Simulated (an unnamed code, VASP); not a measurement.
# Cross-check of PtSe2 between VASP and the unnamed code, part 2 of 2

Wanted: the spread between two codes on one cell, functional and k mesh. The cell is taken from a series of runs on this material, whose earlier steps may have relaxed, scaled, displaced or heated it; both programs get it as it stands.

VASP 6.6.1 and the unnamed code.

So far: Starting point; the unnamed code: zone-centre phonons, PBE.

### Step 3. VASP: zone-centre phonons, PBE

Level of this step: PBE; plane waves and PAW (Pt, Se) (VASP).

The same cell, functional, mesh and smearing now go to VASP, with its own data sets.

Lines of VASP's logs that name or quote its potential files are left out.

Contents of INCAR:

```
SYSTEM = PtSe2
PREC = Accurate
ENCUT = 500
EDIFF = 1E-08
NELM = 120
ISMEAR = 1
SIGMA = 0.2
LREAL = .FALSE.
ALGO = Normal
GGA = PE
NBANDS = 17
LASPH = .TRUE.
LORBIT = 11
LWAVE = .FALSE.
LCHARG = .FALSE.
ISIF = 2
IBRION = 8
GGA_COMPAT = .FALSE.
NELMDL = -8
KPAR = 2
```

Contents of POSCAR:

```
PtSe2
1.0
    3.5629392304      0.0000000000      0.0000000000
   -1.7814696152      3.1485672303      0.0000000000
    0.0000000000      0.0000000000     30.4600000000
Pt Se
1 2
Direct
    0.3367511687      0.6735023374      0.3282994091
    0.6649577490      0.3299154979      0.3773649960
    0.6649577490      0.3299154979      0.2792338223
```

Contents of KPOINTS:

```
Automatic mesh
0
Gamma
15 15 1
0 0 0
```

Potentials, in the order of the species: Pt and Se (PBE family, release 64).

Launch:

```bash
> mpirun -np 2 vasp_std
```

Numbers of over 12 decimals in the logs are rounded to 6 here.

Output:

```text
[banner, memory and clock lines left out]
running    2 mpi-ranks, on    1 nodes
 distrk:  each k-point on    1 cores,    2 groups
 distr:  one band on    1 cores,    1 groups

 POSCAR found type information on POSCAR PtSe
 POSCAR found :  2 types and       3 ions
 LDA part: xc-table for (Slater+PW92), standard interpolation
 POSCAR, INCAR and KPOINTS ok, starting setup
 FFT: planning ... GRIDC
 FFT: planning ... GRID_SOFT
 FFT: planning ... GRID
 WAVECAR not read
 entering main loop
       N       E                     dE             d eps       ncg     rms          rms(c)
DAV:   1     0.169568481046E+03    0.16957E+03   -0.66884E+03  2176   0.877E+02
DAV:   2     0.538290856122E+01   -0.16419E+03   -0.15581E+03  3632   0.158E+02
DAV:   3    -0.131759021508E+02   -0.18559E+02   -0.18355E+02  2664   0.665E+01
DAV:   4    -0.135075938306E+02   -0.33169E+00   -0.32995E+00  2952   0.104E+01
DAV:   5    -0.135128730227E+02   -0.52792E-02   -0.52773E-02  2990   0.126E+00
DAV:   6    -0.135130057533E+02   -0.13273E-03   -0.13273E-03  3062   0.178E-01
DAV:   7    -0.135130097305E+02   -0.39773E-05   -0.39769E-05  3259   0.253E-02
DAV:   8    -0.135130098348E+02   -0.10424E-06   -0.10436E-06  3105   0.319E-03    0.128E+01
DAV:   9    -0.131517434644E+02    0.36127E+00   -0.43620E+00  2890   0.163E+01    0.836E+00
DAV:  10    -0.130562773769E+02    0.95466E-01   -0.19442E+00  2652   0.130E+01    0.353E+00
DAV:  11    -0.129279145333E+02    0.12836E+00   -0.36506E-01  2608   0.524E+00    0.406E-01
DAV:  12    -0.129280377904E+02   -0.12326E-03   -0.27696E-02  2865   0.113E+00    0.207E-01
DAV:  13    -0.129279524243E+02    0.85366E-04   -0.96130E-04  2877   0.220E-01    0.117E-01
DAV:  14    -0.129279193595E+02    0.33065E-04   -0.11766E-04  2855   0.727E-02    0.444E-02
[...]
DAV:  22    -0.129279963690E+02   -0.19094E-05   -0.52739E-08  2387   0.114E-03    0.207E-04
DAV:  23    -0.129279975730E+02   -0.12040E-05   -0.24594E-08  2263   0.344E-04    0.207E-04
DAV:  24    -0.129279981895E+02   -0.61656E-06   -0.17670E-08  2186   0.240E-04    0.122E-04
DAV:  25    -0.129279983521E+02   -0.16252E-06   -0.74432E-10  2307   0.183E-04    0.597E-05
DAV:  26    -0.129279985465E+02   -0.19449E-06   -0.15488E-09  2246   0.111E-04    0.338E-05
DAV:  27    -0.129279985840E+02   -0.37474E-07    0.66226E-10  2284   0.426E-05    0.240E-05
DAV:  28    -0.129279986351E+02   -0.51079E-07    0.53750E-10  2207   0.568E-05    0.304E-05
DAV:  29    -0.129279986414E+02   -0.62951E-08    0.80449E-10  1949   0.179E-05
   1 F= -.12927999E+02 E0= -.12929185E+02  d E =0.355977E-02
 Linear response reoptimize wavefunctions to high precision
DAV:   1    -0.129279986457E+02   -0.43369E-08    0.79944E-10  1992   0.204E-05
DAV:   2    -0.129279986458E+02   -0.31832E-10    0.82204E-10  2205   0.371E-06
 Linear response DOF=           6
 Linear response progress:
  Degree of freedom:   1/  6
       N       E                     dE             d eps       ncg     rms          rms(c)
RMM:   1    -0.256586260808E+00   -0.25659E+00   -0.27704E-01  6929   0.326E+00
RMM:   2    -0.251282031388E+00    0.53042E-02   -0.70738E-03  5952   0.485E-01    0.181E-01
RMM:   3    -0.251293681459E+00   -0.11650E-04   -0.37733E-04  5856   0.115E-01    0.110E-01
RMM:   4    -0.251903086392E+00   -0.60940E-03   -0.55144E-04  6168   0.129E-01    0.228E-02
RMM:   5    -0.251873561309E+00    0.29525E-04   -0.32969E-05  6156   0.357E-02    0.859E-03
RMM:   6    -0.251873205025E+00    0.35628E-06   -0.38914E-06  6341   0.113E-02    0.169E-03
RMM:   7    -0.251861474021E+00    0.11731E-04   -0.69582E-07  6584   0.483E-03    0.950E-04
RMM:   8    -0.251854118251E+00    0.73558E-05   -0.47290E-08  6719   0.116E-03    0.490E-04
RMM:   9    -0.251850354871E+00    0.37634E-05    0.84791E-08  6670   0.774E-04    0.935E-05
RMM:  10    -0.251849519065E+00    0.83581E-06    0.22764E-07  6780   0.250E-04    0.230E-05
RMM:  11    -0.251849745919E+00   -0.22685E-06    0.19620E-08  7157   0.844E-05    0.216E-05
RMM:  12    -0.251849979976E+00   -0.23406E-06    0.14320E-08  6728   0.587E-05    0.549E-06
RMM:  13    -0.251850093294E+00   -0.11332E-06   -0.20258E-08  7008   0.422E-05    0.262E-06
RMM:  14    -0.251850064153E+00    0.29141E-07   -0.13441E-08  6753   0.326E-05    0.756E-07
RMM:  15    -0.251850058973E+00    0.51802E-08   -0.14926E-08  5928   0.307E-05    0.183E-07
 first order change of Fermi-energy  -0.14390E-02
 force on displaced ion       1 direction 1 :  -4.439  -0.071   0.000
 Linear response progress:
  Degree of freedom:   2/  6
       N       E                     dE             d eps       ncg     rms          rms(c)
RMM:   1    -0.256747793390E+00   -0.25675E+00   -0.27635E-01  3948   0.326E+00
RMM:   2    -0.251483065745E+00    0.52647E-02   -0.72011E-03  3375   0.486E-01    0.183E-01
RMM:   3    -0.251537134375E+00   -0.54069E-04   -0.34722E-04  3339   0.111E-01    0.111E-01
RMM:   4    -0.252173991003E+00   -0.63686E-03   -0.50853E-04  3635   0.125E-01    0.225E-02
RMM:   5    -0.252151115208E+00    0.22876E-04   -0.28812E-05  3576   0.327E-02    0.106E-02
RMM:   6    -0.252137387815E+00    0.13727E-04   -0.83553E-06  3717   0.167E-02    0.398E-03
RMM:   7    -0.252136061142E+00    0.13267E-05   -0.10810E-06  3749   0.534E-03    0.968E-04
RMM:   8    -0.252123250349E+00    0.12811E-04   -0.16006E-07  3810   0.212E-03    0.481E-04
[...]
RMM:   1    -0.293078824391E+00   -0.29308E+00   -0.25966E-01  4079   0.322E+00
RMM:   2    -0.286552343137E+00    0.65265E-02   -0.74325E-03  3438   0.544E-01    0.239E-01
RMM:   3    -0.286728072231E+00   -0.17573E-03   -0.15451E-03  3887   0.166E-01    0.158E-01
RMM:   4    -0.286366460464E+00    0.36161E-03   -0.75123E-04  3827   0.107E-01    0.109E-01
RMM:   5    -0.286722265677E+00   -0.35581E-03   -0.19904E-04  3803   0.783E-02    0.822E-03
RMM:   6    -0.286722112629E+00    0.15305E-06   -0.53343E-06  3839   0.137E-02    0.449E-03
RMM:   7    -0.286717640247E+00    0.44724E-05   -0.25296E-06  3794   0.772E-03    0.111E-03
RMM:   8    -0.286713502648E+00    0.41376E-05   -0.21679E-07  3786   0.235E-03    0.685E-04
RMM:   9    -0.286710049385E+00    0.34533E-05   -0.12838E-07  3876   0.103E-03    0.157E-04
RMM:  10    -0.286710794747E+00   -0.74536E-06   -0.11195E-08  3911   0.272E-04    0.113E-04
RMM:  11    -0.286711290872E+00   -0.49612E-06    0.38820E-08  3907   0.201E-04    0.743E-05
RMM:  12    -0.286711685467E+00   -0.39460E-06    0.99697E-08  3947   0.327E-04    0.410E-05
RMM:  13    -0.286711327252E+00    0.35822E-06   -0.18662E-07  4030   0.136E-04    0.186E-05
RMM:  14    -0.286711227779E+00    0.99473E-07    0.14524E-07  4128   0.139E-04    0.134E-05
RMM:  15    -0.286711245280E+00   -0.17500E-07   -0.17574E-07  4131   0.875E-05    0.515E-06
RMM:  16    -0.286711256219E+00   -0.10939E-07   -0.89711E-08  4089   0.554E-05    0.351E-06
RMM:  17    -0.286711306704E+00   -0.50485E-07   -0.13828E-07  4035   0.447E-05    0.292E-06
RMM:  18    -0.286711279991E+00    0.26713E-07   -0.30635E-08  3864   0.365E-05    0.989E-07
RMM:  19    -0.286711271937E+00    0.80541E-08   -0.36374E-08  3673   0.318E-05    0.102E-06
 first order change of Fermi-energy   0.21754E-03
 force on displaced ion       1 direction 3 :  -0.000  -0.001  -5.857
 Linear response progress:
  Degree of freedom:   4/  6
       N       E                     dE             d eps       ncg     rms          rms(c)
RMM:   1    -0.735712525099E-01   -0.73571E-01    0.48695E-02  9274   0.148E+00
RMM:   2    -0.727648924142E-01    0.80636E-03   -0.20734E-03  5917   0.232E-01    0.898E-02
RMM:   3    -0.727119841625E-01    0.52908E-04   -0.88216E-05  6239   0.510E-02    0.517E-02
RMM:   4    -0.727158377635E-01   -0.38536E-05   -0.29692E-05  6662   0.330E-02    0.779E-03
RMM:   5    -0.727245170426E-01   -0.86793E-05   -0.24464E-06  6890   0.805E-03    0.463E-03
RMM:   6    -0.727256119007E-01   -0.10949E-05   -0.79466E-07  6837   0.398E-03    0.119E-03
RMM:   7    -0.727253672015E-01    0.24470E-06   -0.29787E-07  6898   0.145E-03    0.400E-04
RMM:   8    -0.727248690728E-01    0.49813E-06   -0.11216E-08  6995   0.518E-04    0.126E-04
RMM:   9    -0.727248250446E-01    0.44028E-07    0.38992E-08  6968   0.191E-04    0.549E-05
RMM:  10    -0.727248477650E-01   -0.22720E-07    0.64864E-08  6994   0.827E-05    0.230E-05
RMM:  11    -0.727248848690E-01   -0.37104E-07    0.49565E-08  6902   0.590E-05    0.459E-06
RMM:  12    -0.727248892146E-01   -0.43455E-08    0.27127E-08  7212   0.302E-05    0.250E-06
 first order change of Fermi-energy   0.52676E-03
 force on displaced ion       2 direction 1 :  -2.675  -0.020  -0.015
 Linear response progress:
  Degree of freedom:   5/  6
       N       E                     dE             d eps       ncg     rms          rms(c)
RMM:   1    -0.741319142290E-01   -0.74132E-01    0.51412E-02  5213   0.149E+00
RMM:   2    -0.733290746249E-01    0.80284E-03   -0.20954E-03  3353   0.236E-01    0.957E-02
RMM:   3    -0.732909655287E-01    0.38109E-04   -0.10232E-04  3687   0.547E-02    0.549E-02
RMM:   4    -0.733254738561E-01   -0.34508E-04   -0.54527E-05  3890   0.371E-02    0.177E-02
RMM:   5    -0.733193788118E-01    0.60950E-05   -0.14376E-05  3872   0.150E-02    0.615E-03
RMM:   6    -0.733248401460E-01   -0.54613E-05    0.47896E-07  3846   0.563E-03    0.159E-03
RMM:   7    -0.733243626552E-01    0.47749E-06    0.16288E-07  3918   0.211E-03    0.703E-04
RMM:   8    -0.733238761938E-01    0.48646E-06   -0.74631E-08  3885   0.802E-04    0.332E-04
RMM:   9    -0.733234113687E-01    0.46483E-06    0.28040E-09  3892   0.453E-04    0.686E-05
RMM:  10    -0.733234400332E-01   -0.28664E-07   -0.11115E-08  3948   0.118E-04    0.362E-05
RMM:  11    -0.733234770724E-01   -0.37039E-07   -0.20288E-08  3908   0.101E-04    0.183E-05
RMM:  12    -0.733235055581E-01   -0.28486E-07   -0.17129E-08  3882   0.710E-05    0.102E-05
RMM:  13    -0.733235110317E-01   -0.54736E-08   -0.38115E-08  4006   0.703E-05    0.573E-06
 first order change of Fermi-energy   0.33305E-01
 force on displaced ion       2 direction 2 :  -0.000  -2.694  -0.107
 Linear response progress:
  Degree of freedom:   6/  6
       N       E                     dE             d eps       ncg     rms          rms(c)
RMM:   1    -0.117740809209E+00   -0.11774E+00    0.54050E-02  4861   0.146E+00
RMM:   2    -0.116891161550E+00    0.84965E-03   -0.20771E-03  3497   0.251E-01    0.217E-01
RMM:   3    -0.116711370940E+00    0.17979E-03   -0.37821E-04  3842   0.865E-02    0.128E-01
RMM:   4    -0.116751235064E+00   -0.39864E-04   -0.64016E-04  3988   0.972E-02    0.991E-02
RMM:   5    -0.116484753377E+00    0.26648E-03   -0.15298E-04  3885   0.508E-02    0.848E-03
RMM:   6    -0.116495485315E+00   -0.10732E-04   -0.36432E-06  3877   0.104E-02    0.390E-03
RMM:   7    -0.116500831918E+00   -0.53466E-05   -0.11578E-06  3863   0.537E-03    0.185E-03
RMM:   8    -0.116500735231E+00    0.96687E-07   -0.15580E-07  3876   0.176E-03    0.524E-04
RMM:   9    -0.116500722665E+00    0.12566E-07   -0.42370E-08  3906   0.603E-04    0.182E-04
RMM:  10    -0.116501284078E+00   -0.56141E-06   -0.18146E-08  3926   0.301E-04    0.101E-04
RMM:  11    -0.116502618896E+00   -0.13348E-05   -0.55440E-09  3858   0.331E-04    0.561E-05
RMM:  12    -0.116503520317E+00   -0.90142E-06    0.12552E-07  4081   0.259E-04    0.296E-05
RMM:  13    -0.116503830677E+00   -0.31036E-06   -0.19648E-07  4006   0.139E-04    0.182E-05
RMM:  14    -0.116503919035E+00   -0.88358E-07   -0.75939E-08  4104   0.101E-04    0.763E-06
RMM:  15    -0.116503945973E+00   -0.26938E-07   -0.14251E-08  4112   0.638E-05    0.509E-06
RMM:  16    -0.116503965704E+00   -0.19731E-07    0.10430E-07  4071   0.607E-05    0.306E-06
RMM:  17    -0.116503969158E+00   -0.34536E-08    0.11957E-08  3998   0.529E-05    0.274E-06
 first order change of Fermi-energy  -0.77498E+00
 force on displaced ion       2 direction 3 :  -0.000  -0.131  -6.936
 Linear response finished
```

Parts of OUTCAR (step 3):

```text
ion  position               nearest neighbor table
   1  0.337  0.674  0.328-   3 2.55   2 2.55   3 2.56   3 2.56   2 2.56   2 2.56
   2  0.665  0.330  0.377-   1 2.55   1 2.56   1 2.56
   3  0.665  0.330  0.279-   1 2.55   1 2.56   1 2.56

  LATTYP: Found a base centered orthorhombic cell.
 ALAT       =     3.5629392304
 B/A-ratio  =     1.7673987832
 C/A-ratio  =     8.5491213940

 Subroutine GETGRP returns: Found  4 space group operations
 (whereof  2 operations were pure point group operations)

The static configuration has the point symmetry C_1h.
 The point group associated with its full space group is C_2v.

 Found     64 irreducible k-points:

   k-points           NKPTS =     64   k-points in BZ     NKDIM =     64   number of bands    NBANDS=     17

   dimension x,y,z NGX =    28 NGY =   28 NGZ =  224
   dimension x,y,z NGXF=    56 NGYF=   56 NGZF=  448

   ENCUT  =  500.0 eV  36.75 Ry    6.06 a.u.   6.50  6.60 55.54*2*pi/ulx,y,z

   NELECT =      22.0000    total number of electrons

 k-points in reciprocal lattice and weights: Automatic mesh
   0.00000000  0.00000000  0.00000000       0.004
   0.06666667  0.00000000  0.00000000       0.018
   0.13333333  0.00000000  0.00000000       0.018
   0.20000000 -0.00000000  0.00000000       0.018
   0.26666667  0.00000000  0.00000000       0.018
   0.33333333  0.00000000  0.00000000       0.018
   0.40000000 -0.00000000  0.00000000       0.018
   0.46666667  0.00000000  0.00000000       0.018
   0.00000000  0.06666667  0.00000000       0.009
[...]
0.00000000  0.46666667  0.00000000       0.009
   0.06666667  0.46666667  0.00000000       0.009

 average (electrostatic) potential at core
       1 -77.3403       2 -62.0592       3 -62.0592

  Total        0.5639663      0.2636383     -0.0118352      0.0000000      0.0000000      0.0000000
  in kB        2.6443105      1.2361404     -0.0554928      0.0000000      0.0000000      0.0000000
  external PRESSURE =       1.2749860 kB  Pullay stress =       0.0000000 kB

  energy-cutoff  :      500.00
  volume of cell :      341.70
      direct lattice vectors                 reciprocal lattice vectors
     3.562939230  0.000000000  0.000000000     0.280667150  0.158802390  0.000000000
    -1.781469615  3.148567230  0.000000000     0.000000000  0.317604779  0.000000000
     0.000000000  0.000000000 30.460000000     0.000000000  0.000000000  0.032829941

 POSITION                                       TOTAL-FORCE (eV/Angst)
 -----------------------------------------------------------------------------------
     -0.00000      2.12057     10.00000         0.000000     -0.002584      0.000000
      1.78147      1.03876     11.49454         0.000000      0.001292      0.000327
      1.78147      1.03876      8.50546         0.000000      0.001292     -0.000327
 -----------------------------------------------------------------------------------
    total drift:                                0.000000     -0.000111     -0.000007

 Eigenvectors and eigenvalues of the dynamical matrix
 ----------------------------------------------------

   1 f  =    5.818479 THz    36.558580 2PiTHz  194.083557 cm-1    24.063283 meV
             X         Y         Z           dx          dy          dz
     -0.000000  2.120567 10.000000    -0.000000   -0.016679   -0.000000
      1.781470  1.038761 11.494538    -0.000000    0.013265   -0.706884
      1.781470  1.038761  8.505462     0.000000    0.013265    0.706884

   2 f  =    4.096671 THz    25.740142 2PiTHz  136.650228 cm-1    16.942461 meV
             X         Y         Z           dx          dy          dz
     -0.000000  2.120567 10.000000    -0.000000   -0.000000    0.651774
      1.781470  1.038761 11.494538     0.000000   -0.156002   -0.513087
      1.781470  1.038761  8.505462     0.000000    0.156002   -0.513087

   3 f  =    3.528879 THz    22.172600 2PiTHz  117.710727 cm-1    14.594264 meV
             X         Y         Z           dx          dy          dz
     -0.000000  2.120567 10.000000    -0.668236    0.000000    0.000000
      1.781470  1.038761 11.494538     0.526052   -0.000000    0.000000
      1.781470  1.038761  8.505462     0.526052    0.000000    0.000000

   4 f  =    3.480367 THz    21.867794 2PiTHz  116.092563 cm-1    14.393637 meV
             X         Y         Z           dx          dy          dz
     -0.000000  2.120567 10.000000     0.000000    0.668295    0.000000
      1.781470  1.038761 11.494538    -0.000000   -0.525715   -0.017749
      1.781470  1.038761  8.505462    -0.000000   -0.525715    0.017749

   5 f  =    3.109044 THz    19.534700 2PiTHz  103.706547 cm-1    12.857967 meV
             X         Y         Z           dx          dy          dz
     -0.000000  2.120567 10.000000    -0.000000   -0.000000    0.000000
      1.781470  1.038761 11.494538    -0.707107    0.000000   -0.000000
      1.781470  1.038761  8.505462     0.707107   -0.000000   -0.000000

   6 f  =    3.101806 THz    19.489225 2PiTHz  103.465127 cm-1    12.828035 meV
             X         Y         Z           dx          dy          dz
     -0.000000  2.120567 10.000000     0.000000   -0.000000   -0.147348
      1.781470  1.038761 11.494538    -0.000000   -0.689683    0.116108
      1.781470  1.038761  8.505462     0.000000    0.689683    0.116108

   7 f/i=    0.001846 THz     0.011597 2PiTHz    0.061566 cm-1     0.007633 meV
             X         Y         Z           dx          dy          dz
     -0.000000  2.120567 10.000000    -0.000000   -0.743710    0.000000
      1.781470  1.038761 11.494538    -0.000000   -0.472703   -0.000097
      1.781470  1.038761  8.505462    -0.000000   -0.472703    0.000097

   8 f/i=    0.002933 THz     0.018431 2PiTHz    0.097848 cm-1     0.012132 meV
             X         Y         Z           dx          dy          dz
     -0.000000  2.120567 10.000000     0.743950   -0.000000    0.000000
      1.781470  1.038761 11.494538     0.472514   -0.000000    0.000000
      1.781470  1.038761  8.505462     0.472514   -0.000000    0.000000

   9 f/i=    0.003418 THz     0.021478 2PiTHz    0.114025 cm-1     0.014137 meV
             X         Y         Z           dx          dy          dz
     -0.000000  2.120567 10.000000    -0.000000    0.000000    0.743962
      1.781470  1.038761 11.494538    -0.000000    0.000074    0.472505
      1.781470  1.038761  8.505462    -0.000000   -0.000074    0.472505

 ELASTIC MODULI CONTR FROM IONIC RELAXATION (kBar)
 Direction    XX          YY          ZZ          XY          YZ          ZX
 --------------------------------------------------------------------------------
 XX        -147.4294    -71.5025   -157.8629      0.0000      0.0000      0.0000
 YY         -71.5025   -182.8479   -170.4763      0.0000     -0.0000      0.0000
 ZZ        -157.8629   -170.4763   -228.5596      0.0000     -0.0000      0.0000
 XY           0.0000      0.0000      0.0000    -38.6993     -0.0000      0.0000
 YZ          -0.0000     -0.0000     -0.0000     -0.0000    -62.5515     -0.0000
 ZX           0.0000      0.0000      0.0000      0.0000     -0.0000    -64.0087
 --------------------------------------------------------------------------------
```

### Step 4. Side by side

Known differences besides the potentials themselves: the unnamed code cuts the interaction across the vacuum, VASP repeats the sheet without a dipole correction; the data sets hold 50 valence electrons in the unnamed code (on its PAW soft_1 files) and 22 in VASP; the cutoff is 420 eV in the unnamed code and 500 eV in VASP. Total energies have different zeros and are not compared.

Compared:

```tsv
quantity	unnamed code	VASP	difference
optical mode 1 (cm⁻¹)	102.5	103.5	-0.96 %
optical mode 2 (cm⁻¹)	102.5	103.7	-1.13 %
optical mode 3 (cm⁻¹)	114.7	116.1	-1.17 %
optical mode 4 (cm⁻¹)	116.6	117.7	-0.98 %
optical mode 5 (cm⁻¹)	134.4	136.7	-1.63 %
optical mode 6 (cm⁻¹)	193.4	194.1	-0.36 %
```

Modes are paired by rising frequency, not by their patterns, so a pair may set unlike modes beside each other; they are those without the splitting of longitudinal modes. Where the cell holds vacuum, a pressure given here is an average over it and none of the material.

### Step 5. What came out

```yaml
r_m_s_difference_of_the_optical_zone_centre_modes_each_program_s_sorted_by_frequency_zone_centre_phonons_pbe: 1.4 cm⁻¹
difference_in_optical_mode_5_zone_centre_phonons_pbe: -1.6 %
```

In words: The r.m.s. difference of the optical zone-centre modes, each program's sorted by frequency is 1.4 cm⁻¹ (zone-centre phonons, PBE). The data sets hold unlike numbers of valence electrons (50 in the unnamed code and 22 in VASP), so part of the differences may come from the potentials. Among the rows given in per cent, the largest difference of the zone-centre phonons, PBE pair is in optical mode 5, -1.6 %. Such differences can come from data sets, numerical settings and the points named under the comparisons, not from the functional's error against experiment.

[Lines on the potential files, build, host, timing and source positions are cut from VASP's logs without a mark.]

[Logs are printed without paths, hosts, clocks, repeated set-up lines and the standing remarks that a program may print on its own settings, such as how far it seeks lower states.]

[Hosts, paths, dates, database ids (printed as entryN), source tags and the programs' standing remarks are cut or masked in the printed files.]

[VASP runs that did not converge can be left out without a line of their own.]
